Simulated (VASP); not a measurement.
Calculation: PBE GGA, VASP's PBE PAW potentials (set 64) (plane waves; VASP).

VASP input:

**INCAR**
```
SYSTEM = TaS2
PREC = Accurate
ENCUT = 300
EDIFF = 1E-6
NELM = 100
ALGO = Normal
LREAL = .FALSE.
LASPH = .TRUE.
ISMEAR = -1
SIGMA = 0.1
GGA = PE
LMAXMIX = 6
LWAVE = .FALSE.
LCHARG = .FALSE.
ISIF = 2
```

### KPOINTS
```
Automatic mesh
0
Gamma
9 9 4
0 0 0
```

### POSCAR
```
TaS2
1
    3.4667550000     0.0000000000     0.0000000000
   -1.7333770000     3.0022980000     0.0000000000
    0.0000000000     0.0000000000     6.3209460000
Ta S
1 2
Direct
  0.0000000000   0.0000000000   0.0000000000
  0.6666670000   0.3333330000   0.7542800000
  0.3333330000   0.6666670000   0.2457200000
```

POTCAR, in this order: Ta_pv S (PBE.64 set). Program: vasp_std.

The run wrote:

File OUTCAR:
```
 ion  position               nearest neighbor table
   1  0.000  0.000  0.000-   2 2.53   3 2.53   3 2.53   2 2.53   2 2.53   3 2.53
   2  0.667  0.333  0.754-   1 2.53   1 2.53   1 2.53
   3  0.333  0.667  0.246-   1 2.53   1 2.53   1 2.53
  LATTYP: Found a hexagonal cell.
 ALAT       =     3.4667550000
 C/A-ratio  =     1.8233033485
 Subroutine PRICEL returns:
 Original cell was already a primitive cell.
 Subroutine GETGRP returns: Found 12 space group operations
The static configuration has the point symmetry D_3d.
The dynamic configuration has the point symmetry D_3d.
 Subroutine INISYM returns: Found 12 space group operations
 Subroutine IBZKPT returns following result:
 Found     43 irreducible k-points:

 Following reciprocal coordinates:
            Coordinates               Weight
  0.000000  0.000000  0.000000      1.000000
  0.111111  0.000000  0.000000      6.000000
  0.222222  0.000000  0.000000      6.000000
  0.333333  0.000000  0.000000      6.000000
  0.444444  0.000000  0.000000      6.000000
  0.111111  0.111111  0.000000      6.000000
  0.222222  0.111111  0.000000     12.000000
  0.333333  0.111111  0.000000     12.000000
  0.444444  0.111111  0.000000      6.000000
  0.222222  0.222222  0.000000      6.000000
  0.333333  0.222222  0.000000     12.000000
  0.333333  0.333333  0.000000      2.000000
  0.000000  0.000000  0.250000      2.000000
  0.111111  0.000000  0.250000      6.000000
  0.000000  0.111111  0.250000      6.000000
  0.222222  0.000000  0.250000      6.000000
  0.000000  0.222222  0.250000      6.000000
  0.333333  0.000000  0.250000      6.000000
  0.000000  0.333333  0.250000      6.000000
  0.444444  0.000000  0.250000      6.000000
  0.000000  0.444444  0.250000      6.000000
  0.111111  0.111111  0.250000     12.000000
  0.222222  0.111111  0.250000     12.000000
 -0.111111  0.333333  0.250000     12.000000
  0.333333  0.111111  0.250000     12.000000
 -0.111111  0.444444  0.250000     12.000000
  0.444444  0.111111  0.250000     12.000000
  0.222222  0.222222  0.250000     12.000000
  0.333333  0.222222  0.250000     12.000000
 -0.222222 -0.444444  0.250000     12.000000
  0.333333  0.333333  0.250000      4.000000
  0.000000  0.000000  0.500000      1.000000
  0.111111  0.000000  0.500000      6.000000
  0.222222  0.000000  0.500000      6.000000
  0.333333  0.000000  0.500000      6.000000
  0.444444  0.000000  0.500000      6.000000
  0.111111  0.111111  0.500000      6.000000
  0.222222  0.111111  0.500000     12.000000
  0.333333  0.111111  0.500000     12.000000
  0.444444  0.111111  0.500000      6.000000
   k-points           NKPTS =     43   k-points in BZ     NKDIM =     43   number of bands    NBANDS=     15
   number of dos      NEDOS =    301   number of ions     NIONS =      3
   total plane-waves  NPLWV =  14400
   dimension x,y,z NGX =    20 NGY =   20 NGZ =   36
   dimension x,y,z NGXF=    40 NGYF=   40 NGZF=   72
   ions per type =               1   2
   PREC   = accura    normal or accurate (medium, high low for compatibility)
   ISTART =      0    job   : 0-new  1-cont  2-samecut
   ICHARG =      2    charge: 1-file 2-atom 10-const
   ISPIN  =      1    spin polarized calculation?
   LNONCOLLINEAR =      F non collinear calculations
   LSORBIT =      F    spin-orbit coupling
   INIWAV =      1    electr: 0-lowe 1-rand  2-diag
   ENCUT  =  300.0 eV  22.05 Ry    4.70 a.u.   4.90  4.90  8.93*2*pi/ulx,y,z
   NELM   =    100;   NELMIN=  2; NELMDL= -5     # of ELM steps
   EDIFF  = 0.1E-05   stopping-criterion for ELM
   LREAL  =      F    real-space projection
...
```

OSZICAR:
```
       N       E                     dE             d eps       ncg     rms          rms(c)
DAV:   1     0.940028946095E+02    0.94003E+02   -0.89750E+03  1458   0.884E+02
DAV:   2    -0.205093802101E+02   -0.11451E+03   -0.11301E+03  1668   0.240E+02
DAV:   3    -0.249095710164E+02   -0.44002E+01   -0.43748E+01  1717   0.477E+01
DAV:   4    -0.249656926999E+02   -0.56122E-01   -0.56091E-01  1756   0.562E+00
DAV:   5    -0.249667991202E+02   -0.11064E-02   -0.11063E-02  1769   0.732E-01    0.174E+01
DAV:   6    -0.232051229372E+02    0.17617E+01   -0.10113E+01  1486   0.192E+01    0.995E+00
DAV:   7    -0.230933492691E+02    0.11177E+00   -0.86158E-01  1586   0.548E+00    0.444E+00
DAV:   8    -0.230762523155E+02    0.17097E-01   -0.14656E-01  1661   0.269E+00    0.703E-01
DAV:   9    -0.230753798958E+02    0.87242E-03   -0.88308E-03  1754   0.694E-01    0.401E-01
DAV:  10    -0.230752913348E+02    0.88561E-04   -0.16809E-03  1675   0.287E-01    0.111E-01
DAV:  11    -0.230753224335E+02   -0.31099E-04   -0.13644E-04  1766   0.843E-02    0.391E-02
DAV:  12    -0.230753556370E+02   -0.33204E-04   -0.36729E-05  1654   0.458E-02    0.320E-02
DAV:  13    -0.230753586242E+02   -0.29872E-05   -0.36937E-06  1744   0.132E-02    0.775E-03
DAV:  14    -0.230753591543E+02   -0.53002E-06   -0.11223E-06  1271   0.733E-03
   1 F= -.23075359E+02 E0= -.23048328E+02  d E =-.540627E-01
```

File OUTCAR:
```
------------------------ aborting loop because EDIFF is reached ----------------------------------------
  FORCE on cell =-STRESS in cart. coord.  units (eV):
  Direction    XX          YY          ZZ          XY          YZ          ZX
  --------------------------------------------------------------------------------------
  Total       -3.0528316     -3.0528319     -2.4650824     -0.0000005      0.0000000     -0.0000000
  in kB      -74.3454526    -74.3454576    -60.0320265     -0.0000124      0.0000000     -0.0000000
  external PRESSURE =     -69.5743122 kB  Pullay stress =       0.0000000 kB
  volume of cell :       65.79
      direct lattice vectors                 reciprocal lattice vectors
     3.466755000  0.000000000  0.000000000     0.288454188  0.166539050  0.000000000
    -1.733377000  3.002298000  0.000000000     0.000000000  0.333078195  0.000000000
     0.000000000  0.000000000  6.320946000     0.000000000  0.000000000  0.158204168
  FREE ENERGIE OF THE ION-ELECTRON SYSTEM (eV)
  ---------------------------------------------------
  free  energy   TOTEN  =       -23.0753591543 eV

  energy  without entropy=      -23.0212964967  energy(sigma->0) =      -23.04832783
```
(Selected blocks of OUTCAR.)

At this cut-off the stress carries a Pulay error, which pulls relaxed volumes low.

The structure comes from a computed database's TaS2 entry; how it stands against other phases isn't given here. The cell was not relaxed at this level. The electron count is odd and the run is not spin-polarised, which forces a metal.
